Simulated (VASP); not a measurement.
Output of a VASP run:

File OUTCAR:
```
 ion  position               nearest neighbor table
   1  0.000  0.000  0.000-   2 2.60   3 2.60   3 2.60   2 2.60   3 2.60   2 2.60
   2  0.333  0.667  0.247-   1 2.60   1 2.60   1 2.60
   3  0.667  0.333  0.753-   1 2.60   1 2.60   1 2.60
  LATTYP: Found a hexagonal cell.
 ALAT       =     3.7096708412
 C/A-ratio  =     1.6094247083
 Subroutine PRICEL returns:
 Original cell was already a primitive cell.
 Subroutine GETGRP returns: Found 12 space group operations
The static configuration has the point symmetry D_3d.
The dynamic configuration has the point symmetry D_3d.
 Subroutine INISYM returns: Found 12 space group operations
 Subroutine IBZKPT returns following result:
 Found     28 irreducible k-points:

 Following reciprocal coordinates:
            Coordinates               Weight
  0.000000  0.000000  0.000000      1.000000
  0.142857 -0.000000  0.000000      6.000000
  0.285714  0.000000  0.000000      6.000000
  0.428571  0.000000  0.000000      6.000000
  0.142857  0.142857  0.000000      6.000000
  0.285714  0.142857  0.000000     12.000000
  0.428571  0.142857  0.000000      6.000000
  0.285714  0.285714  0.000000      6.000000
  0.000000  0.000000  0.250000      2.000000
  0.142857 -0.000000  0.250000      6.000000
 -0.000000  0.142857  0.250000      6.000000
  0.285714  0.000000  0.250000      6.000000
  0.000000  0.285714  0.250000      6.000000
  0.428571  0.000000  0.250000      6.000000
  0.000000  0.428571  0.250000      6.000000
  0.142857  0.142857  0.250000     12.000000
  0.285714  0.142857  0.250000     12.000000
 -0.142857  0.428571  0.250000     12.000000
  0.428571  0.142857  0.250000     12.000000
  0.285714  0.285714  0.250000     12.000000
  0.000000  0.000000  0.500000      1.000000
  0.142857 -0.000000  0.500000      6.000000
  0.285714  0.000000  0.500000      6.000000
  0.428571  0.000000  0.500000      6.000000
  0.142857  0.142857  0.500000      6.000000
  0.285714  0.142857  0.500000     12.000000
  0.428571  0.142857  0.500000      6.000000
  0.285714  0.285714  0.500000      6.000000
   k-points           NKPTS =     28   k-points in BZ     NKDIM =     28   number of bands    NBANDS=     15
   number of dos      NEDOS =    301   number of ions     NIONS =      3
   total plane-waves  NPLWV =  37632
   dimension x,y,z NGX =    28 NGY =   28 NGZ =   48
   dimension x,y,z NGXF=    56 NGYF=   56 NGZF=   96
   ions per type =               1   2
   PREC   = accura    normal or accurate (medium, high low for compatibility)
   ISTART =      0    job   : 0-new  1-cont  2-samecut
   ICHARG =      2    charge: 1-file 2-atom 10-const
   ISPIN  =      1    spin polarized calculation?
   LNONCOLLINEAR =      F non collinear calculations
   LSORBIT =      F    spin-orbit coupling
   INIWAV =      1    electr: 0-lowe 1-rand  2-diag
   ENCUT  =  520.0 eV  38.22 Ry    6.18 a.u.   6.90  6.90 11.10*2*pi/ulx,y,z
   NELM   =    100;   NELMIN=  2; NELMDL= -5     # of ELM steps
   EDIFF  = 0.1E-06   stopping-criterion for ELM
   LREAL  =      F    real-space projection
   NLSPLINE    = F    spline interpolate recip. space projectors
   LMAXMIX     =    6 max onsite mixed and CHGCAR
   VOSKOWN=      0    Vosko Wilk Nusair interpolation
   EDIFFG = -.1E-01   stopping-criterion for IOM
   NSW    =     30    number of steps for IOM
   NBLOCK =      1;   KBLOCK =     30    inner block; outer block
   IBRION =      2    ionic relax: 0-MD 1-quasi-New 2-CG
   NFREE  =      1    steps in history (QN), initial steepest desc. (CG)
   ISIF   =      4    stress and relaxation
   ISYM   =      2    0-nonsym 1-usesym 2-fastsym
   TEIN   =    0.0    initial temperature
   TEBEG  =    0.0;   TEEND  =   0.0 temperature during run
   SMASS  =  -3.00    Nose mass-parameter (am)
   PSTRESS=    0.0 pullay stress
   NELECT =      22.0000    total number of electrons
   EFERMI =   0.00;   METHOD = LEGACY
   ISMEAR =     0;   SIGMA  =   0.05  broadening in eV -4-tet -1-fermi 0-gaus
...
```

File OSZICAR:
```
...
DAV:   6    -0.174127509328E+02    0.87405E-05   -0.27301E-05   973   0.300E-02    0.310E-02
DAV:   7    -0.174127503755E+02    0.55724E-06   -0.11091E-05  1015   0.184E-02    0.107E-02
DAV:   8    -0.174127503998E+02   -0.24246E-07   -0.17651E-06  1015   0.811E-03    0.176E-03
DAV:   9    -0.174127503651E+02    0.34665E-07   -0.62524E-08   560   0.203E-03
   3 F= -.17412750E+02 E0= -.17412750E+02  d E =-.427763E-01
       N       E                     dE             d eps       ncg     rms          rms(c)
DAV:   1    -0.174361821954E+02   -0.23432E-01   -0.10502E+00   840   0.705E+00    0.115E+00
DAV:   2    -0.174216766344E+02    0.14506E-01   -0.57965E-02  1078   0.159E+00    0.504E-01
DAV:   3    -0.174193996362E+02    0.22770E-02   -0.59375E-03  1072   0.434E-01    0.238E-01
DAV:   4    -0.174188279605E+02    0.57168E-03   -0.10959E-03  1104   0.197E-01    0.139E-01
DAV:   5    -0.174186963759E+02    0.13158E-03   -0.32463E-04  1036   0.108E-01    0.598E-02
DAV:   6    -0.174186976520E+02   -0.12762E-05   -0.34787E-05  1107   0.422E-02    0.265E-02
DAV:   7    -0.174186988273E+02   -0.11752E-05   -0.67103E-06  1086   0.154E-02    0.111E-02
DAV:   8    -0.174186989450E+02   -0.11769E-06   -0.62148E-07  1100   0.553E-03    0.372E-03
DAV:   9    -0.174186989161E+02    0.28843E-07   -0.25208E-07   888   0.347E-03
   4 F= -.17418699E+02 E0= -.17418699E+02  d E =-.594855E-02
       N       E                     dE             d eps       ncg     rms          rms(c)
DAV:   1    -0.174286605500E+02   -0.99616E-02   -0.51630E-01   840   0.494E+00    0.804E-01
DAV:   2    -0.174214434715E+02    0.72171E-02   -0.28538E-02  1085   0.112E+00    0.350E-01
DAV:   3    -0.174203239863E+02    0.11195E-02   -0.28963E-03  1072   0.300E-01    0.166E-01
DAV:   4    -0.174200383402E+02    0.28565E-03   -0.52489E-04  1111   0.137E-01    0.953E-02
DAV:   5    -0.174199718309E+02    0.66509E-04   -0.16351E-04  1036   0.765E-02    0.410E-02
DAV:   6    -0.174199724147E+02   -0.58388E-06   -0.16957E-05  1121   0.295E-02    0.182E-02
DAV:   7    -0.174199729182E+02   -0.50342E-06   -0.32985E-06  1079   0.108E-02    0.753E-03
DAV:   8    -0.174199729583E+02   -0.40154E-07   -0.27404E-07   879   0.385E-03
   5 F= -.17419973E+02 E0= -.17419973E+02  d E =-.722259E-02
       N       E                     dE             d eps       ncg     rms          rms(c)
DAV:   1    -0.174199923466E+02   -0.19428E-04   -0.11976E-03   840   0.239E-01    0.388E-02
DAV:   2    -0.174199755900E+02    0.16757E-04   -0.65029E-05  1092   0.536E-02    0.166E-02
DAV:   3    -0.174199730820E+02    0.25080E-05   -0.68835E-06  1065   0.146E-02    0.771E-03
DAV:   4    -0.174199725056E+02    0.57640E-06   -0.11815E-06  1118   0.644E-03    0.459E-03
DAV:   5    -0.174199723549E+02    0.15066E-06   -0.37169E-07   956   0.364E-03    0.191E-03
DAV:   6    -0.174199723443E+02    0.10672E-07   -0.34804E-08   420   0.146E-03
   6 F= -.17419972E+02 E0= -.17419972E+02  d E =-.722198E-02
       N       E                     dE             d eps       ncg     rms          rms(c)
DAV:   1    -0.174199792245E+02   -0.68696E-05   -0.22120E-03   840   0.257E-01    0.557E-02
DAV:   2    -0.174199842811E+02   -0.50566E-05   -0.10639E-04   910   0.666E-02    0.325E-02
DAV:   3    -0.174199838362E+02    0.44499E-06   -0.36979E-06  1159   0.130E-02    0.124E-02
DAV:   4    -0.174199839138E+02   -0.77697E-07   -0.92702E-07  1008   0.542E-03
   7 F= -.17419984E+02 E0= -.17419984E+02  d E =-.115696E-04
```

**OUTCAR**
```
------------------------ aborting loop because EDIFF is reached ----------------------------------------
  FORCE on cell =-STRESS in cart. coord.  units (eV):
  Direction    XX          YY          ZZ          XY          YZ          ZX
  --------------------------------------------------------------------------------------
  Total       -0.5436039     -0.5436039     -0.5528650      0.0000000     -0.0000000     -0.0000000
  in kB      -12.2401217    -12.2401205    -12.4486499      0.0000000     -0.0000000     -0.0000000
  external PRESSURE =     -12.3096307 kB  Pullay stress =       0.0000000 kB
  volume of cell :       71.16
      direct lattice vectors                 reciprocal lattice vectors
     1.829919975 -3.169514212 -0.000000000     0.273235992 -0.157752882  0.000000000
     1.829919975  3.169514212  0.000000000     0.273235992  0.157752882  0.000000000
    -0.000000000 -0.000000000  6.134125305     0.000000000 -0.000000000  0.163022428
  FREE ENERGIE OF THE ION-ELECTRON SYSTEM (eV)
  ---------------------------------------------------
  free  energy   TOTEN  =       -17.4199839138 eV

  energy  without entropy=      -17.4199839138  energy(sigma->0) =      -17.41998391

 reached required accuracy - stopping structural energy minimisation
```
(Selected blocks of OUTCAR.)

File POSCAR:
```
HfS2
1
    1.8548355164    -3.2126691328     0.0000000000
    1.8548355164     3.2126691328     0.0000000000
    0.0000000000     0.0000000000     5.9704359114
Hf S
1 2
Direct
  0.0000000000   0.0000000000   0.0000000000
  0.3333330000   0.6666670000   0.2472756411
  0.6666670000   0.3333330000   0.7527243589
```

Q: Reconstruct the remaining input files.

A: This is not unique; one that fits is the input of the run itself, optB88-vdW, plane waves, VASP's PBE PAW potentials (set 64).

INCAR:
```
# general
SYSTEM   = HfS2
PREC     = Accurate
ENCUT    = 520   # plane-wave cut-off (eV)
LREAL    = .FALSE.   # projection in real space or not
LASPH    = .TRUE.

# electronic loop
EDIFF    = 1E-7
NELM     = 100   # most electronic steps
ALGO     = Normal
LMAXMIX  = 6   # l cut-off of mixed one-centre charges

# smearing
ISMEAR   = 0
SIGMA    = 0.05

# functional
GGA      = BO
LUSE_VDW = .TRUE.
AGGAC    = 0.0
PARAM1   = 0.1833333333
PARAM2   = 0.22

# ions
IBRION   = 2   # conjugate gradients
NSW      = 30
ISIF     = 4   # ions and shape, fixed volume
EDIFFG   = -0.01

# output
LWAVE    = .FALSE.
LCHARG   = .FALSE.
```

**KPOINTS**
```
Automatic
0
gamma
7 7 4
```

POTCAR, in this order: Hf_pv S (PBE.64 set). Program: vasp_std.

The compound is HfS2 in the 1T layered structure. This cell is one point of a volume scan, at 1.06 of the reference volume. Symmetry was kept, so distortions that lower it aren't found.
